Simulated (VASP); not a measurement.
Here is the system:

```cif
data_Zn2
_chemical_formula_sum 'Zn2'
_space_group_name_H-M_alt 'P63/mmc'
_space_group_IT_number 194
_space_group_name_Hall '-P 6c 2c'
_cell_length_a 2.64789
_cell_length_b 2.64789
_cell_length_c 4.65815
_cell_angle_alpha 90.000
_cell_angle_beta 90.000
_cell_angle_gamma 120.000
loop_
_atom_site_label
_atom_site_type_symbol
_atom_site_symmetry_multiplicity
_atom_site_Wyckoff_symbol
_atom_site_fract_x
_atom_site_fract_y
_atom_site_fract_z
_atom_site_occupancy
Zn1 Zn 2 c 0.33333 0.66667 0.25000 1
```

Method: r2SCAN meta-GGA, VASP's PBE PAW potentials (set 64) (plane waves; VASP 6.6.1). Settings: 480 eV cut-off, 14×14×8 Γ-centred mesh, first-order Methfessel-Paxton smearing of 0.10 eV, potentials Zn.

Each relaxation starts from this cell; other phases were not tried. The cell is not relaxed at this level: it is under a pressure of 0.69 GPa (0.99 GPa in the plane, 0.09 GPa along c), so changes from it are not changes from zero pressure.

Q: The cell is relaxed at 5 GPa. What happens?

A: The volume per atom goes from 14.14 to 13.53 Å³ (-4.3 %), and the cell becomes a = 2.629 Å, b = 2.629 Å, c = 4.523 Å, α = 90.00°, β = 90.00°, γ = 120.00°, space group P6_3/mmc.

Failed runs are left out, and for metals the shear rows, which the mesh's noise covers.

The compound is Zn in the hcp structure.
